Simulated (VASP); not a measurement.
# Lu3Pd (Pm-3m) in VASP: further runs

Lu3Pd is run at these levels: LDA; tasks: single point, relaxation of cell and atoms.

All numbers are computed with VASP 6.6.1; they aren't measurements. Logs are shortened: lines on timing, memory, paths and dates and some standing lists are left out, and cuts for length are marked.

**1. The cell of the first run**

Symmetry: Pm-3m, No. 221, cubic system. The conventional cell has a = 4.440 Å, b = 4.440 Å, c = 4.440 Å, α = 90.00°, β = 90.00°, γ = 90.00°. Within 4.1 Å of Pd (site symmetry m-3m) lie 12 Lu at 3.14 Å. Within 4.1 Å of Lu (site symmetry 4/mmm) lie 4 Pd at 3.14 Å and 8 Lu at 3.14 Å.

**2. Single point, LDA**

The input, INCAR:

```
SYSTEM = Lu3Pd
ALGO = Normal
EDIFF = 1E-6
ENCUT = 520
GGA = CA
ISIF = 2
ISMEAR = -1
LASPH = .TRUE.
LCHARG = .TRUE.
LELF = .TRUE.
LREAL = .FALSE.
LVHAR = .TRUE.
LWAVE = .FALSE.
NBANDS = 50
NELM = 80
PREC = Accurate
SIGMA = 0.1
```

The input, KPOINTS:

```
k-points
0
G
  6 6 6
  0 0 0
```

The input, POSCAR:

```
Lu3Pd
1.0
    4.4404261332      0.0000000000      0.0000000000
    0.0000000000      4.4404261332      0.0000000000
    0.0000000000      0.0000000000      4.4404261332
Pd Lu
1 3
Direct
    0.0000000000      0.0000000000      0.0000000000
    0.0000000000      0.5000000000      0.5000000000
    0.5000000000      0.0000000000      0.5000000000
    0.5000000000      0.5000000000      0.0000000000
```

Potentials or basis: VASP PAW PBE potentials, release 64 (Pd, Lu).

Run with:

```console
$ cat potpaw_PBE.64/Pd/POTCAR potpaw_PBE.64/Lu/POTCAR > POTCAR
$ mpirun -np 1 vasp_std > vasp.out
```

OUTCAR:

```text
SYSTEM = Lu3Pd
   EDIFF = 1E-6
   ENCUT = 520
   GGA = CA
   ISIF = 2
   ISMEAR = -1
   LASPH = .TRUE.
   LREAL = .FALSE.
   NELM = 80
   PREC = Accurate

 ion  position               nearest neighbor table
   1  0.000  0.000  0.000-   2 3.14   3 3.14   4 3.14   2 3.14   3 3.14   2 3.14   4 3.14   2 3.14
                             3 3.14   4 3.14   3 3.14   4 3.14
   2  0.000  0.500  0.500-   1 3.14   3 3.14   4 3.14   1 3.14   4 3.14   1 3.14   3 3.14   1 3.14
                             3 3.14   4 3.14   4 3.14   3 3.14
   3  0.500  0.000  0.500-   1 3.14   2 3.14   4 3.14   1 3.14   4 3.14   2 3.14   4 3.14   4 3.14
                             1 3.14   2 3.14   1 3.14   2 3.14
   4  0.500  0.500  0.000-   1 3.14   2 3.14   3 3.14   2 3.14   3 3.14   1 3.14   3 3.14   3 3.14
                             1 3.14   2 3.14   2 3.14   1 3.14

  LATTYP: Found a simple cubic cell.
 ALAT       =     4.4404261332

  Lattice vectors:

 A1 = (   4.4404261332,   0.0000000000,   0.0000000000)
 A2 = (   0.0000000000,   4.4404261332,   0.0000000000)
 A3 = (   0.0000000000,   0.0000000000,   4.4404261332)

Analysis of symmetry for initial positions (statically):
=====================================================================
 Subroutine PRICEL returns:
 Original cell was already a primitive cell.

 Routine SETGRP: Setting up the symmetry group for a
 simple cubic supercell.

 Subroutine GETGRP returns: Found 48 space group operations
 (whereof 48 operations were pure point group operations)
 out of a pool of 48 trial point group operations.

The static configuration has the point symmetry O_h .

Analysis of symmetry for dynamics (positions and initial velocities):
=====================================================================
 Subroutine PRICEL returns:
 Original cell was already a primitive cell.

 Routine SETGRP: Setting up the symmetry group for a
 simple cubic supercell.

 Subroutine GETGRP returns: Found 48 space group operations
 (whereof 48 operations were pure point group operations)
 out of a pool of 48 trial point group operations.

The dynamic configuration has the point symmetry O_h .

 Subroutine INISYM returns: Found 48 space group operations
 (whereof 48 operations are pure point group operations),
 and found     1 'primitive' translations

----------------------------------------------------------------------------------------
[... 90 lines left out ...]
   ENCUT  =  520.0 eV  38.22 Ry    6.18 a.u.   8.26  8.26  8.26*2*pi/ulx,y,z
   NELM   =     80;   NELMIN=  2; NELMDL= -5     # of ELM steps
   EDIFF  = 0.1E-05   stopping-criterion for ELM
   LREAL  =      F    real-space projection
   EDIFFG = 0.1E-04   stopping-criterion for IOM
   NSW    =      0    number of steps for IOM
   IBRION =     -1    ionic relax: 0-MD 1-quasi-New 2-CG
   NFREE  =      0    steps in history (QN), initial steepest desc. (CG)
   ISIF   =      2    stress and relaxation
   ISYM   =      2    0-nonsym 1-usesym 2-fastsym
   POTIM  = 0.5000    time-step for ionic-motion
   TEBEG  =    0.0;   TEEND  =   0.0 temperature during run
   PSTRESS=    0.0 pullay stress
   NELECT =      85.0000    total number of electrons
   NUPDOWN=      -1.0000    fix difference up-down
   EMIN   =  10.00;   EMAX   =-10.00  energy-range for DOS
   EFERMI =   0.00;   METHOD = LEGACY
   ISMEAR =    -1;   SIGMA  =   0.10  broadening in eV -4-tet -1-fermi 0-gaus
   EFERMI_NEDOS =   21; number of points for ismear=-14 and -15
   IALGO  =     38    algorithm
   IMIX   =      4    mixing-type and parameters
     AMIX     =   0.40;   BMIX     =  1.00
     AMIX_MAG =   1.60;   BMIX_MAG =  1.00
  volume/ion in A,a.u.               =      21.89       147.71
  Fermi-wavevector in a.u.,A,eV,Ry     =   1.621025  3.063294 35.752347  2.627723
  Thomas-Fermi vector in A             =   2.714869
   LORBIT       =      0    0 simple, 1 ext, 2 COOP (PROOUT), +10 PAW based schemes
   GGA     = CA    functional components
   LHFCALC =     F    Hartree Fock is set to
   AEXX    =    0.0000 exact exchange contribution
   IVDW    =     0    specifies the selected vdW correction
   LEPSILON=     F    determine dielectric tensor
   LRPA    =     F    only Hartree local field effects (RPA)
 non-spin polarized calculation
  energy-cutoff  :      520.00
  volume of cell :       87.55
 maximum number of plane-waves:      2376
 NGX is ok and might be reduce to    36
   NGX = 17   NGY = 17   NGZ = 17

 number of electron      84.9999955 magnetization

 Free energy of the ion-electron system (eV)
  ---------------------------------------------------
  ext. energy  EPLUGINS =         0.00000000
  ---------------------------------------------------
  free energy    TOTEN  =       -23.10251443 eV

  energy without entropy =      -22.92973235  energy(sigma->0) =      -23.01612339

 E-fermi :   4.0194     XC(G=0): -12.1966

 val. band max:        4.0142014294   @ k =   0.1667   0.1667   0.0000
 cond. band min:       4.0443165242   @ k =   0.1667   0.0000   0.0000
 fundamental gap:      0.0301150948
 Fermi energy:         4.0194397957

 k-point     1 :       0.0000    0.0000    0.0000
  band No.  band energies     occupation
      1     -51.8230      2.00000
      2     -51.7144      2.00000
      3     -51.7144      2.00000
      4     -23.1010      2.00000
      5     -23.1010      2.00000
      6     -23.1010      2.00000
[... 1049 lines left out ...]
     49       6.0010      0.00000
     50       8.2337      0.00000

------------------------ aborting loop because EDIFF is reached ----------------------------------------

  FORCE on cell =-STRESS in cart. coord.  units (eV):
  Direction    XX          YY          ZZ          XY          YZ          ZX
  --------------------------------------------------------------------------------------
  -------------------------------------------------------------------------------------
  Total       -0.1955135     -0.1955135     -0.1955135      0.0000000      0.0000000     -0.0000000
  in kB       -3.5777785     -3.5777785     -3.5777785      0.0000000      0.0000000     -0.0000000
  external PRESSURE =      -3.5777785 kB  Pullay stress =       0.0000000 kB

 VOLUME and BASIS-vectors are now :
 -----------------------------------------------------------------------------
  energy-cutoff  :      520.00
  volume of cell :       87.55
      direct lattice vectors                 reciprocal lattice vectors
     4.440426133  0.000000000  0.000000000     0.225203611  0.000000000  0.000000000
     0.000000000  4.440426133  0.000000000     0.000000000  0.225203611  0.000000000
     0.000000000  0.000000000  4.440426133     0.000000000  0.000000000  0.225203611

 POSITION                                       TOTAL-FORCE (eV/Angst)
 -----------------------------------------------------------------------------------
      0.00000      0.00000      0.00000         0.000000      0.000000      0.000000
      0.00000      2.22021      2.22021         0.000000      0.000000      0.000000
      2.22021      0.00000      2.22021         0.000000      0.000000      0.000000
      2.22021      2.22021      0.00000         0.000000      0.000000      0.000000
 -----------------------------------------------------------------------------------
    total drift:                                0.000000      0.000000      0.000000

  FREE ENERGIE OF THE ION-ELECTRON SYSTEM (eV)
  ---------------------------------------------------
  free  energy   TOTEN  =       -23.1025144310 eV

  energy  without entropy=      -22.9297323468  energy(sigma->0) =      -23.01612339
```

stdout:

```text
POSCAR found type information on POSCAR PdLu
 POSCAR found :  2 types and       4 ions
 scaLAPACK will be used
 -----------------------------------------------------------------------------
|                                                                             |
|                                                                             |
|     You enforced a specific xc type in the INCAR file but a different       |
|     I HOPE YOU KNOW WHAT YOU ARE DOING!                                     |
|                                                                             |
 -----------------------------------------------------------------------------

 LDA part: xc-table for (Slater(with rela. corr.)+CA(PZ))
 , standard interpolation
 POSCAR, INCAR and KPOINTS ok, starting setup
 FFT: planning ... GRIDC
 FFT: planning ... GRID_SOFT
 FFT: planning ... GRID
 WAVECAR not read
 entering main loop
```

Run time: 88 s. Hardware: 1 thread of Intel Xeon Platinum 8488C (Sapphire Rapids), shared host; peak memory 0.23 GiB.

What came out:

```
Free energy : -23.1025 eV
Pressure    : -0.4 GPa
```

Levels at points of the mesh, in eV from the Fermi level:
```csv
k point,band 39,band 40,band 41,band 42,band 43,band 44,band 45,band 46
"(0.00, 0.00, 0.00)",-3.53,-3.21,0.08,0.08,0.08,0.68,0.68,2.80
"(0.50, 0.00, 0.00)",-3.00,-2.43,-1.57,-0.17,-0.07,-0.07,1.96,1.96
"(0.50, 0.50, 0.00)",-2.57,-2.51,-2.51,-0.97,-0.24,0.37,0.52,0.52
"(0.50, 0.50, 0.50)",-2.81,-0.90,-0.90,-0.90,0.77,0.77,0.77,1.45
```

Caveat: the PAW data sets were made with another functional, which shifts forces and pressure a little; spin-orbit coupling is left out, which moves the levels of the heavy elements.

**3. Relaxation of cell and atoms, LDA**

This run uses another cell than the first one, of 25.79 Å³/atom, 1.178 times its volume.

The input, INCAR:

```
PREC = Accurate
ENCUT = 600
EDIFF = 1E-7
ISMEAR = -1
SIGMA = 0.1
LREAL = F
LASPH = T
NELM = 100
ALGO = Normal
ISIF = 3
LWAVE = F
LCHARG = F
GGA = CA
IBRION = 2
NSW = 50
EDIFFG = -0.03
```

The input, KPOINTS:

```
Automatic mesh
0
Gamma
  5 5 5
```

The input, POSCAR:

```
Lu3Pd
1.0
    4.6900000000      0.0000000000      0.0000000000
    0.0000000000      4.6900000000      0.0000000000
    0.0000000000      0.0000000000      4.6900000000
Pd Lu
1 3
Direct
    0.0000000000      0.0000000000      0.0000000000
    0.0000000000      0.5000000000      0.5000000000
    0.5000000000      0.0000000000      0.5000000000
    0.5000000000      0.5000000000      0.0000000000
```

Potentials or basis: VASP PAW PBE potentials, release 64 (Pd, Lu).

Run with:

```console
$ cat potpaw_PBE.64/Pd/POTCAR potpaw_PBE.64/Lu/POTCAR > POTCAR
$ mpirun -np 1 vasp_std > vasp.out
```

It took 6.3 min on 1 thread of Oxide Virtual Turin-like, shared host; peak memory 0.2 GiB.

The run converged. Its results:

* Free energy: -23.1133 eV
* Relaxed volume: 21.80 Å³/atom
* Relaxed cell: a = 4.434 Å, b = 4.434 Å, c = 4.434 Å, α = 90.00°, β = 90.00°, γ = 90.00°
* Space group after relaxing (to 0.05 Å): Pm-3m (No. 221)
* Energy gained by relaxing: 130.6 meV/atom
* Ionic steps: 3
* Pressure after relaxing: 0.1 GPa

Step by step:
```
step  energy change (eV)  largest force (eV/Å)  pressure (GPa)  volume (Å³)
   1              0.0000                0.0000           -9.10       103.16
   2             -0.4642                0.0000            4.39        82.80
   3             -0.5225                0.0000            0.05        87.18
```

Final structure:
```
Pd Lu
1.0
     4.43413    0.00000    0.00000
     0.00000    4.43413    0.00000
     0.00000    0.00000    4.43413
Pd Lu
1 3
Direct
  0.00000 0.00000 0.00000
  0.00000 0.50000 0.50000
  0.50000 0.00000 0.50000
  0.50000 0.50000 0.00000
```

Levels at points of the mesh, in eV from the Fermi level:
```tsv
k point	band 39	band 40	band 41	band 42	band 43	band 44	band 45	band 46
(0.00, 0.00, 0.00)	-3.52	-3.24	0.08	0.08	0.08	0.70	0.70	2.82
```

Caveat: the volume moved by over 15 % at a fixed basis, so the end points are rough; the PAW data sets were made with another functional, which shifts forces and pressure a little; spin-orbit coupling is left out, which moves the levels of the heavy elements.
